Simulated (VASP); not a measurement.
OSZICAR of a VASP run on Sn26Se27:

### OSZICAR
```
       N       E                     dE             d eps       ncg     rms          rms(c)
DAV:   1     0.187197412133E+04    0.18720E+04   -0.96522E+04   320   0.117E+03
DAV:   2     0.628511246244E+02   -0.18091E+04   -0.17371E+04   472   0.213E+02
DAV:   3    -0.211998287208E+03   -0.27485E+03   -0.27115E+03   392   0.879E+01
DAV:   4    -0.226363381682E+03   -0.14365E+02   -0.14192E+02   424   0.198E+01
DAV:   5    -0.226733559957E+03   -0.37018E+00   -0.36783E+00   408   0.325E+00    0.175E+01
RMM:   6    -0.221521978518E+03    0.52116E+01   -0.11896E+01   322   0.426E+00    0.105E+01
RMM:   7    -0.221904796789E+03   -0.38282E+00   -0.14342E+01   323   0.410E+00    0.382E+00
RMM:   8    -0.221756989607E+03    0.14781E+00   -0.35871E+00   320   0.282E+00    0.144E+00
RMM:   9    -0.221646943398E+03    0.11005E+00   -0.35235E-01   327   0.110E+00    0.417E-01
RMM:  10    -0.221662193077E+03   -0.15250E-01   -0.24541E-01   365   0.523E-01    0.348E-01
RMM:  11    -0.221659959404E+03    0.22337E-02   -0.25434E-02   354   0.219E-01    0.248E-01
RMM:  12    -0.221658183766E+03    0.17756E-02   -0.14483E-02   335   0.154E-01    0.851E-02
RMM:  13    -0.221658694182E+03   -0.51042E-03   -0.50387E-03   387   0.785E-02    0.699E-02
RMM:  14    -0.221658500115E+03    0.19407E-03   -0.48036E-04   326   0.297E-02    0.368E-02
RMM:  15    -0.221658454217E+03    0.45898E-04   -0.59658E-04   348   0.261E-02    0.620E-03
RMM:  16    -0.221658460177E+03   -0.59599E-05   -0.77256E-05   274   0.115E-02
   1 F= -.22165846E+03 E0= -.22162050E+03  d E =-.221658E+03
       N       E                     dE             d eps       ncg     rms          rms(c)
DAV:   1    -0.221712159673E+03   -0.53705E-01   -0.10540E+00   384   0.184E+00    0.476E-01
RMM:   2    -0.221716926110E+03   -0.47664E-02   -0.92198E-02   327   0.534E-01    0.109E-01
RMM:   3    -0.221718539150E+03   -0.16130E-02   -0.20284E-02   374   0.222E-01    0.126E-01
RMM:   4    -0.221718433765E+03    0.10539E-03   -0.19079E-03   339   0.777E-02    0.739E-02
RMM:   5    -0.221718515341E+03   -0.81576E-04   -0.12630E-03   328   0.516E-02    0.313E-02
RMM:   6    -0.221718469925E+03    0.45416E-04   -0.19059E-04   329   0.225E-02    0.254E-02
RMM:   7    -0.221718444769E+03    0.25156E-04   -0.26558E-04   315   0.163E-02    0.128E-02
RMM:   8    -0.221718446845E+03   -0.20760E-05   -0.31778E-05   218   0.786E-03
   2 F= -.22171845E+03 E0= -.22168039E+03  d E =-.599867E-01
       N       E                     dE             d eps       ncg     rms          rms(c)
DAV:   1    -0.221743968291E+03   -0.25524E-01   -0.48418E+00   344   0.396E+00    0.103E+00
RMM:   2    -0.221764610569E+03   -0.20642E-01   -0.41894E-01   330   0.116E+00    0.275E-01
RMM:   3    -0.221771801696E+03   -0.71911E-02   -0.92915E-02   372   0.471E-01    0.269E-01
RMM:   4    -0.221771213089E+03    0.58861E-03   -0.82305E-03   340   0.164E-01    0.166E-01
RMM:   5    -0.221771554374E+03   -0.34128E-03   -0.52927E-03   330   0.104E-01    0.720E-02
RMM:   6    -0.221771376409E+03    0.17797E-03   -0.68437E-04   347   0.440E-02    0.648E-02
RMM:   7    -0.221771216336E+03    0.16007E-03   -0.12219E-03   341   0.341E-02    0.343E-02
RMM:   8    -0.221771232474E+03   -0.16139E-04   -0.16919E-04   329   0.164E-02    0.169E-02
RMM:   9    -0.221771232585E+03   -0.11003E-06   -0.20372E-05   201   0.663E-03
   3 F= -.22177123E+03 E0= -.22173263E+03  d E =-.112772E+00
       N       E                     dE             d eps       ncg     rms          rms(c)
DAV:   1    -0.221779993244E+03   -0.87608E-02   -0.61223E-01   352   0.142E+00    0.352E-01
RMM:   2    -0.221783550474E+03   -0.35572E-02   -0.43603E-02   321   0.394E-01    0.544E-02
RMM:   3    -0.221784300509E+03   -0.75004E-03   -0.76928E-03   364   0.165E-01    0.872E-02
RMM:   4    -0.221784298697E+03    0.18124E-05   -0.97079E-04   347   0.563E-02    0.628E-02
RMM:   5    -0.221784272900E+03    0.25797E-04   -0.51273E-04   324   0.339E-02    0.146E-02
RMM:   6    -0.221784276955E+03   -0.40552E-05   -0.89730E-05   274   0.143E-02
   4 F= -.22178428E+03 E0= -.22174573E+03  d E =-.130444E-01
       N       E                     dE             d eps       ncg     rms          rms(c)
DAV:   1    -0.221760365482E+03    0.23907E-01   -0.55068E+00   320   0.427E+00    0.106E+00
RMM:   2    -0.221792495321E+03   -0.32130E-01   -0.39588E-01   321   0.119E+00    0.167E-01
RMM:   3    -0.221799409413E+03   -0.69141E-02   -0.70572E-02   365   0.496E-01    0.268E-01
RMM:   4    -0.221799329494E+03    0.79919E-04   -0.87649E-03   347   0.169E-01    0.188E-01
RMM:   5    -0.221799163403E+03    0.16609E-03   -0.48011E-03   327   0.102E-01    0.446E-02
RMM:   6    -0.221799185299E+03   -0.21896E-04   -0.82005E-04   359   0.427E-02    0.413E-02
RMM:   7    -0.221799104168E+03    0.81131E-04   -0.21918E-04   337   0.201E-02    0.280E-02
RMM:   8    -0.221799118291E+03   -0.14122E-04   -0.39961E-04   336   0.196E-02    0.160E-02
RMM:   9    -0.221799101785E+03    0.16506E-04   -0.80654E-05   262   0.117E-02    0.846E-03
RMM:  10    -0.221799103603E+03   -0.18184E-05   -0.28202E-05   215   0.637E-03
   5 F= -.22179910E+03 E0= -.22176059E+03  d E =-.278710E-01
       N       E                     dE             d eps       ncg     rms          rms(c)
DAV:   1    -0.221798949693E+03    0.15209E-03   -0.44802E-02   368   0.384E-01    0.953E-02
RMM:   2    -0.221799206342E+03   -0.25665E-03   -0.31555E-03   321   0.106E-01    0.141E-02
RMM:   3    -0.221799258814E+03   -0.52471E-04   -0.54145E-04   362   0.442E-02    0.233E-02
RMM:   4    -0.221799258383E+03    0.43034E-06   -0.67267E-05   268   0.151E-02
   6 F= -.22179926E+03 E0= -.22176075E+03  d E =-.280258E-01
       N       E                     dE             d eps       ncg     rms          rms(c)
DAV:   1    -0.221800164170E+03   -0.90536E-03   -0.21493E-01   336   0.856E-01    0.209E-01
RMM:   2    -0.221801415007E+03   -0.12508E-02   -0.15251E-02   324   0.233E-01    0.287E-02
RMM:   3    -0.221801687688E+03   -0.27268E-03   -0.27575E-03   360   0.973E-02    0.555E-02
RMM:   4    -0.221801692916E+03   -0.52281E-05   -0.36576E-04   358   0.339E-02    0.456E-02
RMM:   5    -0.221801666104E+03    0.26812E-04   -0.17049E-04   315   0.198E-02    0.141E-02
RMM:   6    -0.221801674088E+03   -0.79837E-05   -0.67431E-05   260   0.106E-02
   7 F= -.22180167E+03 E0= -.22176311E+03  d E =-.241570E-02
       N       E                     dE             d eps       ncg     rms          rms(c)
DAV:   1    -0.221797546138E+03    0.41200E-02   -0.81161E-01   320   0.166E+00    0.407E-01
RMM:   2    -0.221802257277E+03   -0.47111E-02   -0.58668E-02   325   0.456E-01    0.577E-02
RMM:   3    -0.221803328021E+03   -0.10707E-02   -0.10787E-02   362   0.190E-01    0.110E-01
RMM:   4    -0.221803322317E+03    0.57041E-05   -0.12948E-03   355   0.656E-02    0.853E-02
RMM:   5    -0.221803258546E+03    0.63772E-04   -0.82491E-04   324   0.421E-02    0.189E-02
RMM:   6    -0.221803275328E+03   -0.16783E-04   -0.19603E-04   321   0.189E-02    0.188E-02
RMM:   7    -0.221803261718E+03    0.13610E-04   -0.13806E-05   193   0.650E-03    0.157E-02
RMM:   8    -0.221803267003E+03   -0.52846E-05   -0.40621E-04   393   0.174E-02    0.150E-02
RMM:   9    -0.221803247115E+03    0.19888E-04   -0.37222E-05   236   0.731E-03    0.705E-03
RMM:  10    -0.221803245357E+03    0.17581E-05   -0.15046E-05   184   0.431E-03
   8 F= -.22180325E+03 E0= -.22176457E+03  d E =-.398697E-02
```

Q: Which electronic solver shows in the log?

A: It is blocked Davidson (ALGO = Normal, or the opening steps of other solvers) and then RMM-DIIS (ALGO = Fast or VeryFast). The INCAR had ALGO = Fast.

Q: Can the final energy be trusted as converged?

A: The run converged. It stopped with EDIFF = 1E-5, NELM = 100, NSW = 60 and EDIFFG = -0.03 after 8 ionic steps (PBE GGA, plane waves, VASP's PBE PAW potentials (set 64)). The supercell is sampled at Γ alone, which is coarse: total energies, pressure and levels can be off, energies of defects by several tenths of an eV.

The cell is a supercell with a defect, built from a database entry that may be metastable or hypothetical: vac_Sn. The run is not spin-polarised, so no state with unpaired spins was tried.
